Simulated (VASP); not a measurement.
Output of a VASP run:

OSZICAR:
```
       N       E                     dE             d eps       ncg     rms          rms(c)
DAV:   1     0.699751113785E+01    0.69975E+01   -0.31342E+03   568   0.657E+02
DAV:   2    -0.218217077308E+02   -0.28819E+02   -0.27574E+02   736   0.982E+01
DAV:   3    -0.227217374211E+02   -0.90003E+00   -0.90003E+00   648   0.235E+01
DAV:   4    -0.227249760090E+02   -0.32386E-02   -0.32386E-02   896   0.165E+00
DAV:   5    -0.227249795411E+02   -0.35321E-05   -0.35321E-05   688   0.389E-02    0.340E+00
DAV:   6    -0.213439981872E+02    0.13810E+01   -0.99931E-01   672   0.679E+00    0.254E+00
DAV:   7    -0.211594366645E+02    0.18456E+00   -0.43913E-01   600   0.356E+00    0.778E-01
DAV:   8    -0.213282588353E+02   -0.16882E+00   -0.24313E-01   664   0.396E+00    0.651E-01
DAV:   9    -0.213141174590E+02    0.14141E-01   -0.52471E-02   576   0.209E+00    0.161E-01
DAV:  10    -0.213143713458E+02   -0.25389E-03   -0.19377E-04   880   0.145E-01    0.165E-01
DAV:  11    -0.213689975486E+02   -0.54626E-01   -0.17352E-02   584   0.121E+00    0.145E-01
DAV:  12    -0.213769099288E+02   -0.79124E-02   -0.57045E-03   672   0.888E-01    0.138E-01
DAV:  13    -0.213779026162E+02   -0.99269E-03   -0.10880E-03   584   0.238E-01    0.203E-01
DAV:  14    -0.213778838215E+02    0.18795E-04   -0.50300E-04   600   0.203E-01    0.218E-01
DAV:  15    -0.213779493632E+02   -0.65542E-04   -0.39189E-05   568   0.732E-02    0.217E-01
DAV:  16    -0.213779371616E+02    0.12202E-04   -0.12769E-06   352   0.156E-02    0.219E-01
DAV:  17    -0.213779346147E+02    0.25469E-05   -0.85345E-06   592   0.335E-02
   1 F= -.21377935E+02 E0= -.21377935E+02  d E =-.213779E+02
```

### OUTCAR
```
------------------------ aborting loop because EDIFF is reached ----------------------------------------
  FORCE on cell =-STRESS in cart. coord.  units (eV):
  Direction    XX          YY          ZZ          XY          YZ          ZX
  --------------------------------------------------------------------------------------
  Total       -0.0886476     -0.0886476     -0.0886476      0.0000000      0.0000000      0.0000000
  in kB       -3.4831431     -3.4831431     -3.4831431      0.0000000      0.0000000      0.0000000
  external PRESSURE =      -3.4831431 kB  Pullay stress =       0.0000000 kB
  volume of cell :       40.78
      direct lattice vectors                 reciprocal lattice vectors
     0.000000000  2.731861886  2.731861886    -0.183025358  0.183025358  0.183025358
     2.731861886  0.000000000  2.731861886     0.183025358 -0.183025358  0.183025358
     2.731861886  2.731861886  0.000000000     0.183025358  0.183025358 -0.183025358
 POSITION                                       TOTAL-FORCE (eV/Angst)
 -----------------------------------------------------------------------------------
      0.00000      0.00000      0.00000        -0.000000     -0.000000     -0.000000
      2.73186      2.73186      2.73186         0.000000      0.000000      0.000000
 -----------------------------------------------------------------------------------
    total drift:                                0.000000      0.000000      0.000000
  FREE ENERGIE OF THE ION-ELECTRON SYSTEM (eV)
  ---------------------------------------------------
  free  energy   TOTEN  =       -21.3779346147 eV

  energy  without entropy=      -21.3779346147  energy(sigma->0) =      -21.37793461

 reached required accuracy - stopping structural energy minimisation
```
(Selected blocks of OUTCAR.)

File POSCAR:
```
MgSe
1
   -0.0000000000     2.7318618859     2.7318618859
    2.7318618859    -0.0000000000     2.7318618859
    2.7318618859     2.7318618859    -0.0000000000
Mg Se
1 1
Direct
  0.0000000000   0.0000000000   0.0000000000
  0.5000000000   0.5000000000   0.5000000000
```

Reconstruct the remaining input files.

This is not unique; one that fits is the input of the run itself, r2SCAN meta-GGA, plane waves, VASP's PBE PAW potentials (set 64).

**INCAR**
```
SYSTEM = MgSe
PREC = Normal; ENCUT = 400; LREAL = F
LASPH = T
EDIFF = 1E-5; NELM = 100; NELMIN = 4
ALGO = Normal; LMAXMIX = 4; LMIXTAU = T
ISMEAR = 0; SIGMA = 0.05
METAGGA = R2SCAN
IBRION = 2; NSW = 20; ISIF = 2
EDIFFG = -0.03
LWAVE = F; LCHARG = F
```

**KPOINTS**
```
Automatic mesh
0
Gamma
9 9 9
0 0 0
```

POTCAR, in this order: Mg Se (PBE.64 set). Program: vasp_std.

The compound is MgSe in the rock salt structure. It was relaxed first.
